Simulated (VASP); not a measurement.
# Ti4N3O (a cell with a defect) in VASP: relaxation of cell and atoms with LDA

Aim: the relaxation of cell and atoms of Ti4N3O (a cell with a defect) with LDA.

All numbers are computed with VASP 6.6.1; they aren't measurements. Logs are shortened: lines on timing, memory, paths and dates and some standing lists are left out, and cuts for length are marked.

## (1) Starting point

The cell holds a defect, 8 atoms: a = 4.240 Å, b = 4.240 Å, c = 4.240 Å, α = 90.00°, β = 90.00°, γ = 90.00°.

The cell was built by a generator and needn't be a form met in nature.

## (2) Relaxation of cell and atoms, LDA

The input, INCAR:

```
PREC = Accurate
ENCUT = 600
EDIFF = 1E-7
ISMEAR = 1
SIGMA = 0.2
LREAL = F
LASPH = T
NELM = 60
ALGO = Normal
ISIF = 3
LWAVE = F
LCHARG = F
GGA = CA
IBRION = 2
NSW = 60
EDIFFG = -0.01
KPAR = 4
```

The input, KPOINTS:

```
regular mesh
0
Gamma
  10 10 10
```

The input, POSCAR:

```
Ti4N3O
1.0
    4.2400000000      0.0000000000      0.0000000000
    0.0000000000      4.2400000000      0.0000000000
    0.0000000000      0.0000000000      4.2400000000
Ti N O
4 3 1
Direct
    0.0000000000      0.0000000000      0.0000000000
    0.0000000000      0.5000000000      0.5000000000
    0.5000000000      0.0000000000      0.5000000000
    0.5000000000      0.5000000000      0.0000000000
    0.5000000000      0.0000000000      0.0000000000
    0.0000000000      0.5000000000      0.0000000000
    0.0000000000      0.0000000000      0.5000000000
    0.5000000000      0.5000000000      0.5000000000
```

Potentials or basis: VASP PAW LDA potentials, release 64 (Ti_sv, N, O).

Launch:

```console
cat potpaw_LDA.64/Ti_sv/POTCAR potpaw_LDA.64/N/POTCAR potpaw_LDA.64/O/POTCAR > POTCAR
mpirun -np 4 vasp_std > vasp.out
```

OUTCAR:

```text
PREC = Accurate
   ENCUT = 600
   EDIFF = 1E-7
   ISMEAR = 1
   LREAL = F
   LASPH = T
   NELM = 60
   ISIF = 3
   GGA = CA
   IBRION = 2
   NSW = 60
   EDIFFG = -0.01

 ion  position               nearest neighbor table
   1  0.000  0.000  0.000-   5 2.12   6 2.12   7 2.12   7 2.12   6 2.12   5 2.12
   2  0.000  0.500  0.500-   6 2.12   7 2.12   8 2.12   6 2.12   7 2.12   8 2.12
   3  0.500  0.000  0.500-   5 2.12   7 2.12   8 2.12   5 2.12   8 2.12   7 2.12
   4  0.500  0.500  0.000-   5 2.12   6 2.12   8 2.12   8 2.12   5 2.12   6 2.12
   5  0.500  0.000  0.000-   1 2.12   3 2.12   4 2.12   3 2.12   4 2.12   1 2.12
   6  0.000  0.500  0.000-   1 2.12   2 2.12   4 2.12   2 2.12   1 2.12   4 2.12
   7  0.000  0.000  0.500-   1 2.12   2 2.12   3 2.12   1 2.12   2 2.12   3 2.12
   8  0.500  0.500  0.500-   2 2.12   3 2.12   4 2.12   4 2.12   3 2.12   2 2.12

  LATTYP: Found a simple cubic cell.
 ALAT       =     4.2400000000

  Lattice vectors:

 A1 = (   4.2400000000,   0.0000000000,   0.0000000000)
 A2 = (   0.0000000000,   4.2400000000,   0.0000000000)
 A3 = (   0.0000000000,   0.0000000000,   4.2400000000)

Analysis of symmetry for initial positions (statically):
=====================================================================
 Subroutine PRICEL returns:
 Original cell was already a primitive cell.

 Routine SETGRP: Setting up the symmetry group for a
 simple cubic supercell.

 Subroutine GETGRP returns: Found 48 space group operations
 (whereof 48 operations were pure point group operations)
 out of a pool of 48 trial point group operations.

The static configuration has the point symmetry O_h .

Analysis of symmetry for dynamics (positions and initial velocities):
=====================================================================
 Subroutine PRICEL returns:
 Original cell was already a primitive cell.

 Routine SETGRP: Setting up the symmetry group for a
 simple cubic supercell.

 Subroutine GETGRP returns: Found 48 space group operations
 (whereof 48 operations were pure point group operations)
 out of a pool of 48 trial point group operations.

The dynamic configuration has the point symmetry O_h .

 Subroutine INISYM returns: Found 48 space group operations
 (whereof 48 operations are pure point group operations),
 and found     1 'primitive' translations

----------------------------------------------------------------------------------------

                                     Primitive cell

  volume of cell :      76.2250

  direct lattice vectors                    reciprocal lattice vectors
     4.240000000  0.000000000  0.000000000     0.235849057  0.000000000  0.000000000
     0.000000000  4.240000000  0.000000000     0.000000000  0.235849057  0.000000000
     0.000000000  0.000000000  4.240000000     0.000000000  0.000000000  0.235849057

  length of vectors
     4.240000000  4.240000000  4.240000000     0.235849057  0.235849057  0.235849057

  position of ions in fractional coordinates (direct lattice)
     0.000000000  0.000000000  0.000000000
     0.000000000  0.500000000  0.500000000
     0.500000000  0.000000000  0.500000000
     0.500000000  0.500000000  0.000000000
     0.500000000  0.000000000  0.000000000
     0.000000000  0.500000000  0.000000000
     0.000000000  0.000000000  0.500000000
     0.500000000  0.500000000  0.500000000

  ion indices of the primitive-cell ions
   primitive index   ion index
                 1           1
                 2           2
                 3           3
                 4           4
                 5           5
                 6           6
                 7           7
                 8           8

----------------------------------------------------------------------------------------

 KPOINTS: regular mesh

Automatic generation of k-mesh.
 Grid dimensions read from file:
 generate k-points for:   10   10   10

 Generating k-lattice:

  Cartesian coordinates                     Fractional coordinates (reciprocal lattice)
     0.023584906  0.000000000  0.000000000     0.100000000  0.000000000  0.000000000
     0.000000000  0.023584906  0.000000000     0.000000000  0.100000000  0.000000000
     0.000000000  0.000000000  0.023584906     0.000000000  0.000000000  0.100000000

  Length of vectors
     0.023584906  0.023584906  0.023584906

  Shift w.r.t. Gamma in fractional coordinates (k-lattice)
     0.000000000  0.000000000  0.000000000

 Subroutine IBZKPT returns following result:
 ===========================================

 Found     56 irreducible k-points:

 Following reciprocal coordinates:
            Coordinates               Weight
  0.000000  0.000000  0.000000      1.000000
  0.100000  0.000000  0.000000      6.000000
  0.200000  0.000000  0.000000      6.000000
  0.300000  0.000000  0.000000      6.000000
  0.400000  0.000000  0.000000      6.000000
  0.500000  0.000000  0.000000      3.000000
[... 16 lines left out ...]
  0.200000  0.100000  0.100000     24.000000
  0.300000  0.100000  0.100000     24.000000
 [... further k-points ...]
   k-points           NKPTS =     56   k-points in BZ     NKDIM =     56   number of bands    NBANDS=     41
   number of dos      NEDOS =    301   number of ions     NIONS =      8
   total plane-waves  NPLWV =  46656
   dimension x,y,z NGX =    36 NGY =   36 NGZ =   36
   dimension x,y,z NGXF=    72 NGYF=   72 NGZF=   72
   ions per type =               4   3   1
   NGX,Y,Z   is equivalent  to a cutoff of  14.12, 14.12, 14.12 a.u.
   NGXF,Y,Z  is equivalent  to a cutoff of  28.23, 28.23, 28.23 a.u.
 SYSTEM =  unknown system
   PREC   = accura    normal or accurate (medium, high low for compatibility)
   ISTART =      0    job   : 0-new  1-cont  2-samecut
   ICHARG =      2    charge: 1-file 2-atom 10-const
   ISPIN  =      1    spin polarized calculation?
   LNONCOLLINEAR =      F non collinear calculations
   LSORBIT =      F    spin-orbit coupling
   LASPH  =      T    aspherical Exc in radial PAW
   ENCUT  =  600.0 eV  44.10 Ry    6.64 a.u.   8.47  8.47  8.47*2*pi/ulx,y,z
   NELM   =     60;   NELMIN=  2; NELMDL= -5     # of ELM steps
   EDIFF  = 0.1E-06   stopping-criterion for ELM
   LREAL  =      F    real-space projection
   EDIFFG = -.1E-01   stopping-criterion for IOM
   NSW    =     60    number of steps for IOM
   IBRION =      2    ionic relax: 0-MD 1-quasi-New 2-CG
   NFREE  =      1    steps in history (QN), initial steepest desc. (CG)
   ISIF   =      3    stress and relaxation
   ISYM   =      2    0-nonsym 1-usesym 2-fastsym
   POTIM  = 0.5000    time-step for ionic-motion
   TEBEG  =    0.0;   TEEND  =   0.0 temperature during run
   PSTRESS=    0.0 pullay stress
   NELECT =      69.0000    total number of electrons
   NUPDOWN=      -1.0000    fix difference up-down
   EMIN   =  10.00;   EMAX   =-10.00  energy-range for DOS
   EFERMI =   0.00;   METHOD = LEGACY
   ISMEAR =     1;   SIGMA  =   0.20  broadening in eV -4-tet -1-fermi 0-gaus
   EFERMI_NEDOS =   21; number of points for ismear=-14 and -15
   IALGO  =     38    algorithm
   IMIX   =      4    mixing-type and parameters
     AMIX     =   0.40;   BMIX     =  1.00
     AMIX_MAG =   1.60;   BMIX_MAG =  1.00
  volume/ion in A,a.u.               =       9.53        64.30
  Fermi-wavevector in a.u.,A,eV,Ry     =   1.583648  2.992661 34.122611  2.507941
  Thomas-Fermi vector in A             =   2.683387
   LORBIT       =      0    0 simple, 1 ext, 2 COOP (PROOUT), +10 PAW based schemes
   GGA     = CA    functional components
   LHFCALC =     F    Hartree Fock is set to
   AEXX    =    0.0000 exact exchange contribution
   IVDW    =     0    specifies the selected vdW correction
   LEPSILON=     F    determine dielectric tensor
   LRPA    =     F    only Hartree local field effects (RPA)
 conjugate gradient relaxation of ions
 non-spin polarized calculation
 Methfessel and Paxton  Order N= 1 SIGMA  =   0.20
  energy-cutoff  :      600.00
  volume of cell :       76.23
 maximum number of plane-waves:      2562
 NGX is ok and might be reduce to    36
   NGX = 17   NGY = 17   NGZ = 17

--------------------------------------- Ionic step        1  -------------------------------------------

 number of electron      68.9999988 magnetization

 Free energy of the ion-electron system (eV)
  ---------------------------------------------------
  ext. energy  EPLUGINS =         0.00000000
  ---------------------------------------------------
  free energy    TOTEN  =       -84.42418901 eV

  energy without entropy =      -84.41032887  energy(sigma->0) =      -84.41956896

------------------------ aborting loop because EDIFF is reached ----------------------------------------

  FORCE on cell =-STRESS in cart. coord.  units (eV):
  Direction    XX          YY          ZZ          XY          YZ          ZX
  --------------------------------------------------------------------------------------
  -------------------------------------------------------------------------------------
  Total       -5.7776619     -5.7776619     -5.7776619      0.0000000      0.0000000     -0.0000000
  in kB     -121.4409450   -121.4409450   -121.4409450      0.0000000      0.0000000     -0.0000000
  external PRESSURE =    -121.4409450 kB  Pullay stress =       0.0000000 kB
[... 111 lines left out ...]
  energy  without entropy=      -84.5394345513  energy(sigma->0) =      -84.54817432

--------------------------------------- Ionic step        4  -------------------------------------------

 number of electron      68.9999999 magnetization

 Free energy of the ion-electron system (eV)
  ---------------------------------------------------
  ext. energy  EPLUGINS =         0.00000000
  ---------------------------------------------------
  free energy    TOTEN  =       -84.55257881 eV

  energy without entropy =      -84.53948728  energy(sigma->0) =      -84.54821497

 E-fermi :  11.9884     XC(G=0): -13.6185

 val. band max:       11.9782579104   @ k =   0.4000   0.3000   0.3000
 cond. band min:      11.9902412424   @ k =   0.2000   0.1000   0.1000
 fundamental gap:      0.0119833319
 Fermi energy:        11.9884312659

 k-point     1 :       0.0000    0.0000    0.0000
  band No.  band energies     occupation
      1     -45.1827      2.00000
      2     -45.0332      2.00000
      3     -45.0332      2.00000
      4     -44.9194      2.00000
      5     -22.1742      2.00000
      6     -22.1742      2.00000
[... 1045 lines left out ...]
     40      13.7592     -0.00000
     41      13.8616     -0.00000

 [... further k-points ...]

------------------------ aborting loop because EDIFF is reached ----------------------------------------

  FORCE on cell =-STRESS in cart. coord.  units (eV):
  Direction    XX          YY          ZZ          XY          YZ          ZX
  --------------------------------------------------------------------------------------
  -------------------------------------------------------------------------------------
  Total        0.0140092      0.0140092      0.0140092      0.0000000      0.0000000     -0.0000000
  in kB        0.3076613      0.3076613      0.3076613      0.0000000      0.0000000     -0.0000000
  external PRESSURE =       0.3076613 kB  Pullay stress =       0.0000000 kB
[... 23 lines left out ...]
  FREE ENERGIE OF THE ION-ELECTRON SYSTEM (eV)
  ---------------------------------------------------
  free  energy   TOTEN  =       -84.5525788100 eV

  energy  without entropy=      -84.5394872847  energy(sigma->0) =      -84.54821497

 reached required accuracy - stopping structural energy minimisation
```

Run time: 2.1 min. Hardware: 4 MPI ranks of Intel Xeon Platinum 8488C (Sapphire Rapids), shared host; peak memory 0.3 GiB.

Results:

| Property | Result |
| --- | --- |
| Free energy | -84.5526 eV |
| Relaxed volume | 9.12 Å³/atom |
| Relaxed cell | a = 4.178 Å, b = 4.178 Å, c = 4.178 Å, α = 90.00°, β = 90.00°, γ = 90.00° |
| Space group after relaxing (to 0.05 Å) | Pm-3m (No. 221) |
| Energy gained by relaxing | 16.0 meV/atom |
| Ionic steps | 4 |
| Pressure after relaxing | 0.0 GPa |
| Band gap on the k mesh | none (metal or under the smearing width) |

The path:
```csv
step,energy change (eV),largest force (eV/Å),pressure (GPa),volume (Å³)
1,0.0000,0.0000,-12.14,76.23
2,0.1580,0.0000,21.88,68.53
3,-0.1284,0.0000,-0.21,73.02
4,-0.1284,0.0000,0.03,72.95
```

Final structure:
```xyz
8
Lattice="4.1785 0.0000 0.0000 0.0000 4.1785 0.0000 0.0000 0.0000 4.1785" Properties=species:S:1:pos:R:3 pbc="T T T"
Ti    0.0000    0.0000    0.0000
Ti    0.0000    2.0892    2.0892
Ti    2.0892    0.0000    2.0892
Ti    2.0892    2.0892    0.0000
N     2.0892    0.0000    0.0000
N     0.0000    2.0892    0.0000
N     0.0000    0.0000    2.0892
O     2.0892    2.0892    2.0892
```

Caveat: an odd number of electrons without spin polarisation forces a metal; a magnetic or distorted state may lie lower; semilocal functionals often make such compounds metallic where correlation or magnetic order opens a gap, which also shifts bond lengths.
